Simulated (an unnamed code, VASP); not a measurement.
# BeBi3: VASP beside the unnamed code, part 2 of 2

One calculation is typed for both programs; each brings its own data sets. How far apart do they land? The cell is generated by rule, not measured, and may not be a known phase. The cell is taken from a series of runs on this material, whose earlier steps may have relaxed, scaled, displaced or heated it; both programs get it as it stands.

VASP 6.6.1 and the unnamed code.

So far: The starting structure; VASP: zone-centre phonons, PBEsol.

The structure was built from a prototype and need not be the compound's stable phase.

**3. The unnamed code: zone-centre phonons, PBEsol**

Level of this step: the unnamed code beside VASP: Kohn-Sham DFT, plane waves, PBEsol (unnamed code).

Unnamed-code runs on norm-conserving files, of PseudoDojo where its log says so.

The same cell, functional, mesh and smearing now go to the unnamed code, which takes its cutoff from its data sets.

The input, input.yaml:

```yaml
crystal:
  lattice:
    - [4.7310176949, 0.0, 0.0]
    - [0.0, 4.7310176949, 0.0]
    - [0.0, 0.0, 4.7310176949]
  atoms:
    - { symbol: Be, position: [0.0, 0.0, 0.0] }
    - { symbol: Bi, position: [0.5, 0.5, 0.0] }
    - { symbol: Bi, position: [0.5, 0.0, 0.5] }
    - { symbol: Bi, position: [0.0, 0.5, 0.5] }
kpoints:
  mp_grid: { grid: [10, 10, 10] }
hamiltonian:
  xc: pbesol
  pseudopotentials: { kind: nc }
scf:
  occupations: { method: methfessel_paxton, width: 0.2 }
output:
  eigenvalues: true
phonons:
  method: dfpt
```

Started as:

```sh
dft run input.yaml --threads 8 --pin off --max-ram 14336MiB --backend cpu --events-out ev --progress --plain --runs-dir out
```

Numbers of over 12 decimals in the logs are rounded to 6 here.

What it wrote:

```text
zone centre: on kpoints.mp_grid the ground state, and the responses unless they are solved on pairs of k-points, stand on 216 of the mesh's 1000 k-points, reduced under 8 symmetry operations, with k and −k counted as one. Each operation leaves every solved displacement unchanged or reverses it
Engine: dft, aarch64-unknown-linux-gnu
Pseudopotentials: kind: nc
Pseudopotential: Be, nc, valence charge 4, recommended cutoff 1197.300995 eV (normal), Be.nc.paw (PseudoDojo's, or run here from an input of PseudoDojo's: the run reads no file of this project's for it)
Pseudopotential: Bi, nc, valence charge 15, recommended cutoff 897.975746 eV (normal), Bi.nc.paw (PseudoDojo's, or run here from an input of PseudoDojo's: the run reads no file of this project's for it)
Functional definition: PBEsol
  exchange = pbesol_x
  correlation = pbesol_c
Crystal: 4 atoms, lattice volume = 105.892 Å³
Basis set: ecut = 1197.300995 eV, 9939 PW (Γ), exchange–correlation on 108×108×108 points (8 copies of the dense FFT grid, shifted against one another)
Bands: 30, of which v1, the nominal top of the filled ones, is band 25 counted from 1 (24 counted from 0)
Symmetry: 48 space group operations
k-points: 216 of 1000 (irreducible under 8 space group operations)
Non-local potential: Be, projectors of the file, l = 0: 2, l = 1: 2
Non-local potential: Bi, projectors of the file, l = 0: 2, l = 1: 2, l = 2: 2, l = 3: 2
Initial density: superposition of atomic densities (chi_scale 0.1, normalization cell, long waves kept (reshape's long-wave potential 0.01 eV rms))
Initial wavefunctions: pseudopotential atomic-orbital guess
Functional: x = pbesol(κ = 0.804, μ = 0.123457), c = pbesol(β = 0.046)
SCF iter   1: F=—  HF=-7043.575620 eV  |F-HF|=—  |Δ(HF+E_count)|=         —  Δρ=1.27e-2  dr2=4.73e-1  ethr=3.10e-3  ⟨swp⟩=6.2  Hψ=27053  notcnv=0
preconditioner: auto → Kerker (q_TF=auto, 2.399 Å⁻¹)  [metal: Δε(μ)=0.030 eV  Ē_g=18.504 eV  σ=0.200 eV  W_gap=0.13  n_scr=26 (ndim 8)  ℏωp=24.7 eV  f_vac=0.000  D(μ)=2.53/eV (n_scr^D=18)]
SCF iter   2: F=—  HF=-7043.497030 eV  |F-HF|=—  |Δ(HF+E_count)|=   7.86e-2  S|Δr|=    0.00e0  Δρ=7.72e-3  dr2=1.51e-1  ethr=9.65e-4  ⟨swp⟩=1.0  Hψ=8218  notcnv=0
SCF iter   3: F=—  HF=-7043.462793 eV  |F-HF|=—  |Δ(HF+E_count)|=   3.42e-2  S|Δr|=    0.00e0  Δρ=1.46e-3  dr2=2.34e-3  ethr=3.09e-4  ⟨swp⟩=2.6  Hψ=9564  notcnv=0
SCF iter   4: F=—  HF=-7043.462735 eV  |F-HF|=—  |Δ(HF+E_count)|=   5.79e-5  S|Δr|=    0.00e0  Δρ=2.82e-4  dr2=4.98e-5  ethr=4.77e-6  ⟨swp⟩=2.6  Hψ=10360  notcnv=0  defer=13
SCF iter   5: F=—  HF=-7043.462725 eV  |F-HF|=—  |Δ(HF+E_count)|=   9.99e-6  S|Δr|=    0.00e0  Δρ=6.02e-5  dr2=5.60e-6  ethr=1.02e-7  ⟨swp⟩=2.5  Hψ=12112  notcnv=0  defer=13
SCF iter   6: F=—  HF=-7043.462731 eV  |F-HF|=—  |Δ(HF+E_count)|=   5.86e-6  S|Δr|=    0.00e0  Δρ=1.44e-5  dr2=4.44e-7  ethr=1.14e-8  ⟨swp⟩=2.1  Hψ=8013  notcnv=0  defer=13
SCF iter   7: F=—  HF=-7043.462977 eV  |F-HF|=—  |Δ(HF+E_count)|=   2.46e-4  S|Δr|=    0.00e0  Δρ=4.39e-6  dr2=1.42e-8  ethr=9.07e-10  ⟨swp⟩=2.0  Hψ=8235  notcnv=0  defer=72
SCF iter   8: F=—  HF=-7043.462977 eV  |F-HF|=—  |Δ(HF+E_count)|=  8.37e-10  S|Δr|=    0.00e0  Δρ=7.37e-7  dr2=4.77e-10  ethr=2.89e-11  ⟨swp⟩=2.3  Hψ=9652  notcnv=0  defer=72
SCF iter   9: F=—  HF=-7043.462977 eV  |F-HF|=—  |Δ(HF+E_count)|=  6.18e-11  S|Δr|=    0.00e0  Δρ=1.61e-7  dr2=1.33e-11  ethr=1.00e-12  ⟨swp⟩=2.1  Hψ=11595  notcnv=0  defer=72
SCF iter  10: F=-7043.462977 eV  HF=-7043.462977 eV  |F-HF|=9.09e-13  |Δ(HF+E_count)|=  9.09e-13  S|Δr|=    0.00e0  Δρ=4.09e-8  dr2=1.33e-12  ethr=1.00e-12  ⟨swp⟩=9.0  Hψ=36198  notcnv=0
SCF 1 converged in 10 iterations: F = -7043.462977 eV  dr2 = 1.33e-12
DFPT response loops at Γ: preconditioner auto → Kerker (q_TF=auto, 2.399 Å⁻¹) (partly filled bands, converged f_vac=0.000); β = 1.00, the filter's whole step (`scf.mixing.beta` (0.50) is not read by the response loops under this deck's `scf.mixing.preconditioner`; to damp them name `kerker` or `kerker_dos`, under which they read `scf.mixing.beta`, and type it under 1.00, their step now; both keys bind the ground state too); Broyden in place of MSR1
SCF converged after 10 iterations
Stability not checked: this state was not tested for a lower state beside it, because cold or Methfessel-Paxton smearing, or corrected tetrahedra, fill the levels in a way that the test cannot read (fill_not_monotonic; see scf.lower_state_search)
Free energy (F): -7043.462977 eV
Harris-Foulkes:  -7043.462977 eV  (|F-HF|=9.09e-13)
Internal energy: -7043.464368 eV  (E = F + TS)
E sigma→0 (E₀):  -7043.463325 eV
Entropy (-TS):   0.001391 eV (0.348 meV/atom)
Fermi energy:    11.049878 eV
--- Per-component energies (eV) ---
  E_band       = -442.216571
  E_kinetic    = 3422.214481
  E_local      = -4048.317686  (includes V_loc(G=0)·N_el)
  E_nonlocal   = -1528.518945
  E_hartree    = 1406.480501
  E_xc         = -1795.740434
  E_vxc        = -1100.555474  (∫ρ·V_xc dr)
  E_ewald      = -4499.582285
  E_smearing   = 0.001391  (= −TS)
  E_closure    = 0.000000  (closes the sum)
  Σ components = -7043.462977   (vs F -7043.462977, Δ=0.00e0)
--- Band table (eV; the first three rows and the last of 216) ---
  k-point 0: bands = [... 21 lower, 6.8193, 9.4021, 12.1613, 12.1613, 12.1613, 12.9549, 12.9549, 12.9549, ... 1 higher]
  k-point 1: bands = [... 21 lower, 6.9535, 9.6119, 11.8862, 11.9841, 11.9841, 12.6476, 12.8794, 12.8794, ... 1 higher]
  k-point 2: bands = [... 21 lower, 7.2531, 10.2031, 11.3215, 11.3755, 11.3755, 12.0333, 12.9622, 12.9622, ... 1 higher]
  k-point 215: bands = [... 21 lower, 6.2477, 6.2477, 8.6729, 15.4345, 15.4345, 15.9588, 15.9588, 15.9588, ... 1 higher]
--- Phonons (Γ-DFPT): 3 representative perturbations + reference, on 216 of 1000 k-points (Σ response iterations 12) ---
  k mesh reduced under 8 symmetry operations, with k and −k counted as one. Each operation leaves every solved displacement unchanged or reverses it
  ASR residual: 5.169e-5 → 0.000e0 eV/Å²; symmetrization residual: 1.691e-6 eV/Å²
  ASR residual per site (eV/Å²): 2.23e-5 5.17e-5 5.17e-5 5.17e-5
  Γ frequencies (cm⁻¹): -157.87 -157.87 -157.87 -36.53 -36.53 -36.53 0.00 0.00 0.00 87.79 87.79 87.79
  non-analytic LO–TO correction: not included (Born effective charges unavailable; polar crystals: no LO–TO splitting at Γ)
```

Elapsed: 2.4 min, on 8 threads of Arm Neoverse V2, shared host; peak memory 9.1 GiB.

**4. Differences**

Known differences besides the potentials themselves: the data sets hold 49 valence electrons in the unnamed code (on norm-conserving files, of PseudoDojo where its log says so) and 47 in VASP; the cutoff is 1197.3 eV in the unnamed code and 600 eV in VASP. Total energies have different zeros and are not compared.

Both answers:

| quantity | unnamed code | VASP | difference |
| --- | --- | --- | --- |
| optical mode 1 to 3 (imaginary, printed as negative) (cm⁻¹) | -157.9 | -157.4 | -0.5 |
| optical mode 4 to 6 (imaginary, printed as negative) (cm⁻¹) | -36.5 | -36.1 | -0.5 |
| optical mode 7 to 9 (cm⁻¹) | 87.8 | 88.0 | -0.27 % |

Modes are paired by rising frequency, not by their patterns, so a pair may set unlike modes beside each other; they are those without the splitting of longitudinal modes.

**5. Outcome**

```yaml
r_m_s_difference_of_the_optical_zone_centre_modes_each_program_s_sorted_by_frequency_zone_centre_phonons_pbesol: 0.41 cm⁻¹
```

**Reading.** The r.m.s. difference of the optical zone-centre modes, each program's sorted by frequency is 0.41 cm⁻¹ (zone-centre phonons, PBEsol). The data sets hold unlike numbers of valence electrons (49 in the unnamed code and 47 in VASP), so part of the differences may come from the potentials. How closely two codes agree says nothing of how well the functional describes the real material.

[Lines on the potential files, build, host, timing and source positions are cut from VASP's logs without a mark.]

[Logs are printed without paths, hosts, clocks, repeated set-up lines and the standing remarks that a program may print on its own settings, such as how far it seeks lower states.]

[Hosts, paths, dates, database ids (printed as entryN), source tags and the programs' standing remarks are cut or masked in the printed files.]

[VASP runs that did not converge can be left out without a line of their own.]
